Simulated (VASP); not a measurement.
OSZICAR of a VASP run on Cu₁₆CO:

**OSZICAR**
```
       N       E                     dE             d eps       ncg     rms          rms(c)
DAV:   1    -0.704594324281E+02   -0.70459E+02   -0.11054E-02  2198   0.203E+00    0.192E-01
DAV:   2    -0.704975294017E+02   -0.38097E-01   -0.29192E-01  1734   0.111E+01    0.908E-01
DAV:   3    -0.704570094111E+02    0.40520E-01   -0.18326E-01  1683   0.873E+00    0.290E-02
DAV:   4    -0.704571605612E+02   -0.15115E-03   -0.10103E-03  1567   0.335E-01    0.170E-02
DAV:   5    -0.704571750403E+02   -0.14479E-04   -0.15171E-04  1496   0.151E-01    0.806E-03
DAV:   6    -0.704571760353E+02   -0.99498E-06   -0.16695E-05  1385   0.740E-02    0.375E-03
DAV:   7    -0.704571762654E+02   -0.23012E-06   -0.38147E-06  1161   0.208E-02
   1 F= -.70457176E+02 E0= -.70456167E+02  d E =-.302661E-02
```

Which electronic solver shows in the log?

It is blocked Davidson (ALGO = Normal, or the opening steps of other solvers). The INCAR had ALGO = Normal.

Can the final energy be trusted as converged?

The run converged. It stopped with EDIFF = 1E-6, NELM = 100 (PBE GGA, plane waves, VASP's PBE PAW potentials (set 64)). That holds for the electrons only: this is a single-point run with the atoms held fixed, and forces of up to 0.13 eV/Å remain, so the geometry is not fully relaxed.

The cell is a thin slab with vacuum, built from Cu (fcc): (100) face, CO adsorbed.
